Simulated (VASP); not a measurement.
# SiSnO4 (P-42_1m) in VASP: further runs

The runs below take SiSnO4 through single point, with PBE, PBEsol.

Everything below comes from runs of VASP 6.6.1. Logs are shortened: lines on timing, memory, paths and dates and some standing lists are left out, and cuts for length are marked.

## 1. The cell of the first run

Symmetry: P-42_1m, No. 113, tetragonal system. Conventional cell: a = 4.463 Å, b = 4.463 Å, c = 5.912 Å, α = 90.00°, β = 90.00°, γ = 90.00°. Within 2.7 Å of Sn (site symmetry 2mm) lie 6 O at 2.01 to 2.05 Å. O (site symmetry m) has 1 Si at 1.79 Å and 2 Sn at 2.01 to 2.05 Å and 1 O at 2.29 Å within 2.4 Å. O (site symmetry m) has 2 Si at 1.79 to 1.87 Å and 1 Sn at 2.04 Å within 2.4 Å. Within 2.4 Å of Si (site symmetry 2mm) lie 6 O at 1.79 to 1.87 Å.

## 2. Single point, PBE

Contents of INCAR:

```
PREC     = Accurate       # precision mode
ENCUT    = 520            # plane-wave cutoff, eV
EDIFF    = 1E-7           # SCF threshold, eV
ISMEAR   = -1             # smearing method
SIGMA    = 0.02           # smearing width, eV
LREAL    = False          # projectors in reciprocal space
LASPH    = True           # aspherical terms in the spheres
NELM     = 100            # most SCF steps
ALGO     = Normal         # electronic algorithm
ISIF     = 2              # what is computed and relaxed
LWAVE    = False          # write WAVECAR
LCHARG   = True           # write CHGCAR
GGA      = PE             # functional
LELF     = True           # ELF
LVHAR    = True         
NBANDS   = 54             # bands
```

Contents of KPOINTS:

```
regular mesh
0
Gamma
  6 6 4
```

Contents of POSCAR:

```
SiSnO4
1.0
    4.4633060881      0.0000000000      0.0000000000
    0.0000000000      4.4633060881      0.0000000000
    0.0000000000      0.0000000000      5.9119848108
Sn O Si
2 8 2
Direct
    0.0000000000      0.5000000000      0.1343030142
    0.5000000000      0.0000000000      0.8656969858
    0.6816177213      0.8183822787      0.1538543208
    0.3183822787      0.1816177213      0.1538543208
    0.8183822787      0.3183822787      0.8461456792
    0.1816177213      0.6816177213      0.8461456792
    0.7034869263      0.7965130737      0.5985184473
    0.2965130737      0.2034869263      0.5985184473
    0.7965130737      0.2965130737      0.4014815527
    0.2034869263      0.7034869263      0.4014815527
    0.0000000000      0.5000000000      0.6134875660
    0.5000000000      0.0000000000      0.3865124340
```

Potentials or basis: VASP PAW PBE potentials, release 64 (Sn_d, O, Si).

Started as:

```bash
> cat potpaw_PBE.64/Sn_d/POTCAR potpaw_PBE.64/O/POTCAR potpaw_PBE.64/Si/POTCAR > POTCAR
> mpirun -np 1 vasp_std > vasp.out
```

OUTCAR:

```text
PREC = Accurate
   ENCUT = 520
   EDIFF = 1E-7
   ISMEAR = -1
   LREAL = False
   LASPH = True
   NELM = 100
   ISIF = 2
   GGA = PE

 ion  position               nearest neighbor table
   1  0.000  0.500  0.134-   3 2.01   4 2.01   9 2.04  10 2.04   5 2.05   6 2.05  11 2.83  11 3.08
                             2 3.53   2 3.53   2 3.53   2 3.53
   2  0.500  0.000  0.866-   5 2.01   6 2.01   7 2.04   8 2.04   3 2.05   4 2.05  12 2.83  12 3.08
                             1 3.53   1 3.53   1 3.53   1 3.53
   3  0.682  0.818  0.154-  12 1.79   1 2.01   2 2.05
   4  0.318  0.182  0.154-  12 1.79   1 2.01   2 2.05
   5  0.818  0.318  0.846-  11 1.79   2 2.01   1 2.05
   6  0.182  0.682  0.846-  11 1.79   2 2.01   1 2.05
   7  0.703  0.797  0.599-  12 1.79  11 1.87   2 2.04
   8  0.297  0.203  0.599-  12 1.79  11 1.87   2 2.04
   9  0.797  0.297  0.401-  11 1.79  12 1.87   1 2.04
  10  0.203  0.703  0.401-  11 1.79  12 1.87   1 2.04
  11  0.000  0.500  0.613-   5 1.79   6 1.79   9 1.79  10 1.79   7 1.87   8 1.87   1 2.83   1 3.08

  12  0.500  0.000  0.387-   3 1.79   4 1.79   7 1.79   8 1.79   9 1.87  10 1.87   2 2.83   2 3.08

  LATTYP: Found a simple tetragonal cell.
 ALAT       =     4.4633060881
 C/A-ratio  =     1.3245752575

  Lattice vectors:

 A1 = (   4.4633060881,   0.0000000000,   0.0000000000)
 A2 = (   0.0000000000,   4.4633060881,   0.0000000000)
 A3 = (   0.0000000000,   0.0000000000,   5.9119848108)

Analysis of symmetry for initial positions (statically):
=====================================================================
 Subroutine PRICEL returns:
 Original cell was already a primitive cell.

 Routine SETGRP: Setting up the symmetry group for a
 simple tetragonal supercell.

 Subroutine GETGRP returns: Found  8 space group operations
 (whereof  4 operations were pure point group operations)
 out of a pool of 16 trial point group operations.

The static configuration has the point symmetry S_4 .
 The point group associated with its full space group is D_2d.

Analysis of symmetry for dynamics (positions and initial velocities):
=====================================================================
 Subroutine PRICEL returns:
 Original cell was already a primitive cell.

 Routine SETGRP: Setting up the symmetry group for a
 simple tetragonal supercell.

 Subroutine GETGRP returns: Found  8 space group operations
 (whereof  4 operations were pure point group operations)
[... 133 lines left out ...]
   PSTRESS=    0.0 pullay stress
   NELECT =      84.0000    total number of electrons
   NUPDOWN=      -1.0000    fix difference up-down
   EMIN   =  10.00;   EMAX   =-10.00  energy-range for DOS
   EFERMI =   0.00;   METHOD = LEGACY
   ISMEAR =    -1;   SIGMA  =   0.02  broadening in eV -4-tet -1-fermi 0-gaus
   EFERMI_NEDOS =   21; number of points for ismear=-14 and -15
   IALGO  =     38    algorithm
   IMIX   =      4    mixing-type and parameters
     AMIX     =   0.40;   BMIX     =  1.00
     AMIX_MAG =   1.60;   BMIX_MAG =  1.00
  volume/ion in A,a.u.               =       9.81        66.23
  Fermi-wavevector in a.u.,A,eV,Ry     =   1.462690  2.764084 29.109159  2.139463
  Thomas-Fermi vector in A             =   2.578874
   LORBIT       =      0    0 simple, 1 ext, 2 COOP (PROOUT), +10 PAW based schemes
   GGA     = PE    functional components
   LHFCALC =     F    Hartree Fock is set to
   AEXX    =    0.0000 exact exchange contribution
   IVDW    =     0    specifies the selected vdW correction
   LEPSILON=     F    determine dielectric tensor
   LRPA    =     F    only Hartree local field effects (RPA)
 non-spin polarized calculation
  energy-cutoff  :      520.00
  volume of cell :      117.77
 maximum number of plane-waves:      3194
 NGX is ok and might be reduce to    36
   NGX = 17   NGY = 17   NGZ = 21

 number of electron      83.9999989 magnetization

 Free energy of the ion-electron system (eV)
  ---------------------------------------------------
  ext. energy  EPLUGINS =         0.00000000
  ---------------------------------------------------
  free energy    TOTEN  =       -82.15683091 eV

  energy without entropy =      -82.15683091  energy(sigma->0) =      -82.15683091

 E-fermi :   7.8084     XC(G=0): -11.7222

 val. band max:        7.3730271809   @ k =   0.0000   0.0000   0.0000
 cond. band min:       9.5597996745   @ k =   0.0000   0.0000   0.0000
 fundamental gap:      2.1867724937
 Fermi energy:         7.8084259127

 k-point     1 :       0.0000    0.0000    0.0000
  band No.  band energies     occupation
      1     -14.3776      2.00000
      2     -13.8608      2.00000
      3     -13.8376      2.00000
      4     -13.8376      2.00000
      5     -13.6527      2.00000
      6     -13.3306      2.00000
[... 1357 lines left out ...]
     53      18.7176      0.00000
     54      18.7176      0.00000

 [... further k-points ...]

------------------------ aborting loop because EDIFF is reached ----------------------------------------

  FORCE on cell =-STRESS in cart. coord.  units (eV):
  Direction    XX          YY          ZZ          XY          YZ          ZX
  --------------------------------------------------------------------------------------
  -------------------------------------------------------------------------------------
  Total        6.1962768      6.1962768      7.6684090      0.0000000      0.0000000     -0.0000000
  in kB       84.2936274     84.2936274    104.3203894      0.0000000      0.0000000     -0.0000000
  external PRESSURE =      90.9692148 kB  Pullay stress =       0.0000000 kB

 VOLUME and BASIS-vectors are now :
 -----------------------------------------------------------------------------
  energy-cutoff  :      520.00
  volume of cell :      117.77
      direct lattice vectors                 reciprocal lattice vectors
     4.463306088  0.000000000  0.000000000     0.224049165  0.000000000  0.000000000
     0.000000000  4.463306088  0.000000000     0.000000000  0.224049165  0.000000000
     0.000000000  0.000000000  5.911984811     0.000000000  0.000000000  0.169147931

 POSITION                                       TOTAL-FORCE (eV/Angst)
 -----------------------------------------------------------------------------------
      0.00000      2.23165      0.79400         0.000000     -0.000000     -0.051096
      2.23165      0.00000      5.11799         0.000000     -0.000000      0.051096
      3.04227      3.65269      0.90958        -0.036900      0.036900      0.086660
      1.42104      0.81062      0.90958         0.036900     -0.036900      0.086660
      3.65269      1.42104      5.00240         0.036900      0.036900     -0.086660
      0.81062      3.04227      5.00240        -0.036900     -0.036900     -0.086660
      3.13988      3.55508      3.53843         0.131590     -0.131590     -0.097535
      1.32343      0.90822      3.53843        -0.131590      0.131590     -0.097535
      3.55508      1.32343      2.37355        -0.131590     -0.131590      0.097535
      0.90822      3.13988      2.37355         0.131590      0.131590      0.097535
      0.00000      2.23165      3.62693         0.000000     -0.000000     -0.007320
      2.23165      0.00000      2.28506         0.000000     -0.000000      0.007320
 -----------------------------------------------------------------------------------
    total drift:                                0.000000      0.000000      0.000000

  FREE ENERGIE OF THE ION-ELECTRON SYSTEM (eV)
  ---------------------------------------------------
  free  energy   TOTEN  =       -82.1568309067 eV

  energy  without entropy=      -82.1568309067  energy(sigma->0) =      -82.15683091
```

stdout:

```text
POSCAR found type information on POSCAR SnO Si
 POSCAR found :  3 types and      12 ions
 scaLAPACK will be used
 LDA part: xc-table for (Slater+PW92), standard interpolation
 POSCAR, INCAR and KPOINTS ok, starting setup
 FFT: planning ... GRIDC
 FFT: planning ... GRID_SOFT
 FFT: planning ... GRID
 WAVECAR not read
 entering main loop
```

Wall time 3.4 min (1 thread of Intel Xeon Platinum 8259CL at 2.50GHz (Skylake/Cascade Lake), shared host); peak memory 0.32 GiB.

Results:

```
Free energy            : -82.1568 eV
Pressure               : 9.1 GPa
Largest force          : 0.210 eV/Å
Band gap on the k mesh : 2.19 eV
```

Forces in eV/Å, atoms in the order of the input:
```
Sn   0.000  0.000 -0.051
Sn   0.000  0.000  0.051
O   -0.037  0.037  0.087
O    0.037 -0.037  0.087
O    0.037  0.037 -0.087
O   -0.037 -0.037 -0.087
O    0.132 -0.132 -0.098
O   -0.132  0.132 -0.098
O   -0.132 -0.132  0.098
O    0.132  0.132  0.098
Si   0.000  0.000 -0.007
Si   0.000  0.000  0.007
```

Levels at points of the mesh, in eV from the valence-band top:
| k point | band 40 | band 41 | band 42 | band 43 | band 44 | band 45 |
| --- | --- | --- | --- | --- | --- | --- |
| (0.00, 0.00, 0.00) | -0.80 | -0.80 | 0.00 | 2.19 | 4.61 | 6.32 |
| (0.50, 0.00, 0.00) | -1.41 | -0.69 | -0.69 | 4.57 | 4.57 | 6.78 |
| (0.50, 0.50, 0.00) | -1.23 | -1.17 | -1.17 | 4.08 | 4.08 | 6.62 |
| (0.00, 0.00, 0.50) | -0.77 | -0.77 | -0.25 | 4.07 | 4.82 | 6.94 |
| (0.50, 0.00, 0.50) | -1.48 | -0.78 | -0.78 | 5.35 | 5.35 | 7.28 |
| (0.50, 0.50, 0.50) | -1.23 | -0.98 | -0.98 | 4.79 | 4.79 | 6.97 |

Caveat: the cell stands under pressure; the cell is a generated rutile host structure, which needn't be the stable form of SiSnO4; spin-orbit coupling is left out, which moves the levels of the heavy elements.

(Continued in part 2 of 2.)
